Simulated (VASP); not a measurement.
TeMoS, 6 atoms in the cell. The cell holds a slab with vacuum, 6 atoms: a = 3.327 Å, b = 3.327 Å, c = 24.279 Å, α = 90.00°, β = 90.00°, γ = 120.00°. The cell was built by a generator and needn't be a form met in nature. The cell isn't the ideal one: upper layer slid by (0/6, 1/6) of the cell.

```yaml
Program: VASP 6.6.1
Task: single point
Functional: PBE
Dispersion: D3(BJ)
Potentials_or_basis: VASP PAW PBE potentials, release 64 (Mo_sv, S, Te)
Cutoff: 520 eV
k_mesh: 9 × 9 × 1
Occupations: gaussian, width 0.05 eV
Spin: no spin polarisation
Dipole_correction: yes
Further_INCAR_settings: ALGO = Fast; EDIFF = 1e-06; NBANDS = 35
```

Potentials or basis: VASP PAW PBE potentials, release 64 (Mo_sv, S, Te).

The run is started by

```sh
$ cat potpaw_PBE.64/Mo_sv/POTCAR potpaw_PBE.64/S/POTCAR potpaw_PBE.64/Te/POTCAR > POTCAR
$ mpirun -np 1 vasp_std > vasp.out
```

Hardware: 1 thread of Intel(R) Xeon(R) 6975P-C (Granite Rapids), with other jobs on the host.

Q: How long does it take, and how much memory?

A: Wall time 9 min on 1 thread of Intel(R) Xeon(R) 6975P-C (Granite Rapids) (shared host), peak memory 0.58 GiB. Counts: scf iterations 36, k points 41.
